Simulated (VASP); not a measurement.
A convergence study with VASP on BaTiO3 (cubic perovskite): one setting is varied, all else stays as given below, so the limit is that of these other settings. ε∞ is the independent-particle value.

```
BaTiO3
1.0
    4.00000     0.00000     0.00000
    0.00000     4.00000     0.00000
    0.00000     0.00000     4.00000
Ba Ti O
1 1 3
Direct
  0.00000   0.00000   0.00000
  0.50000   0.50000   0.50000
  0.50000   0.00000   0.50000
  0.00000   0.50000   0.50000
  0.50000   0.50000   0.00000
```

All values below come from PBEsol GGA, VASP's PBE PAW potentials (set 64) (plane waves; VASP). The tightest run used: 700 eV cut-off, 4×4×4 Γ-centred mesh, Gaussian smearing of 0.050 eV, potentials Ba_sv Ti_sv O.

Q: The settings run are NBANDS = 21; NBANDS = 22; NBANDS = 24; NBANDS = 28; NBANDS = 36; NBANDS = 52; NBANDS = 84; NBANDS = 148. From which on does the mean ε∞ stay within 0.3  of the tightest run?

A: From NBANDS = 36 on: it is off by 0.26 there and by no more than 0.3 in any finer run, while NBANDS = 28 is off by 0.98.
```json
[
 {"setting": "NBANDS = 21", "mean ε∞": "2.84", "bands": "21", "difference judged ()": "4.81"},
 {"setting": "NBANDS = 22", "mean ε∞": "3.51", "bands": "22", "difference judged ()": "4.14"},
 {"setting": "NBANDS = 24", "mean ε∞": "5.34", "bands": "24", "difference judged ()": "2.30"},
 {"setting": "NBANDS = 28", "mean ε∞": "6.66", "bands": "28", "difference judged ()": "0.98"},
 {"setting": "NBANDS = 36", "mean ε∞": "7.38", "bands": "36", "difference judged ()": "0.26"},
 {"setting": "NBANDS = 52", "mean ε∞": "7.58", "bands": "52", "difference judged ()": "0.07"},
 {"setting": "NBANDS = 84", "mean ε∞": "7.63", "bands": "84", "difference judged ()": "0.02"},
 {"setting": "NBANDS = 148", "mean ε∞": "7.65", "bands": "148", "difference judged ()": "0.00"}
]
```

The compound is BaTiO3 in the cubic perovskite structure, the ideal cubic form; the compound distorts at low or room temperature. The cell was not relaxed at this level.
